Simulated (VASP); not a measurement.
# MnBr$_{2}$ (space group P-3m1): computed properties

These are r2SCAN meta-GGA, VASP's PBE PAW potentials (set 64) (plane waves; VASP) values and carry that method's errors.

| Quantity | Value |
|---|---|
| space group | P-3m1 (164) |
| cell | a = b = 3.8655 Å, c = 6.4528 Å, α = β = 90.00°, γ = 120.00° |
| volume per atom | 27.83 Å³/atom |
| band gap (over mesh and band path) | 2.62 eV |
| smallest direct gap (over mesh and band path) | 2.72 eV |
| cell moment | 5.00 μB |
| band-edge character | indirect, A to M |
| density | 4.27 g/cm³ |

```yaml
crystal:
  lattice:
    - [3.86547, 0.00000, 0.00000]
    - [-1.93274, 3.34760, 0.00000]
    - [0.00000, 0.00000, 6.45281]
  atoms:
    - { symbol: Mn, position: [0.00000, 0.00000, 0.00000] }
    - { symbol: Br, position: [0.33333, 0.66667, 0.23338] }
    - { symbol: Br, position: [0.66667, 0.33333, 0.76662] }
```

The run has a spin-polarised start. With one Mn per cell, the order is ferromagnetic. Other spin orders were not tried in this run.

The structure comes from a computed database's MnBr2 entry (P-3m1); how it stands against other phases isn't given here. It was relaxed first. Symmetry was kept, so distortions that lower it aren't found.
